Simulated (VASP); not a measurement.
W (bcc) relaxed at rising pressure, in one space group throughout; other phases were not tried. The pressures are those reached. Calculation: LDA (Ceperley-Alder, Perdew-Zunger), VASP's LDA PAW potentials (set 64) (plane waves; VASP).

```csv
P (GPa),V (Å³/atom),k-mesh
0.00,15.488,16×16×16
4.81,15.277,16×16×16
9.98,15.066,16×16×16
19.95,14.699,16×16×16
30.01,14.352,17×17×17
```

A change of mesh leaves a small step in the series.

**Question.** Fit an equation of state and predict the volume at 45.14 GPa.

**Answer.** Least squares on the third-order Birch-Murnaghan form, P = (3B0/2)(y⁷ − y⁵)[1 + (3/4)(B′ − 4)(y² − 1)] with y = (V0/V)^(1/3), gives V0 = 15.486 Å³/atom, B0 = 350 GPa and B′ = 3.2, and so 13.893 Å³/atom. The run (17×17×17 mesh) gave 13.917 Å³/atom, +0.2 % from the fit. B′ leans on the 30.01 GPa point, where the mesh changes, so it is only loosely set and shouldn't be read as a property of W. The small miss may come from the same step.
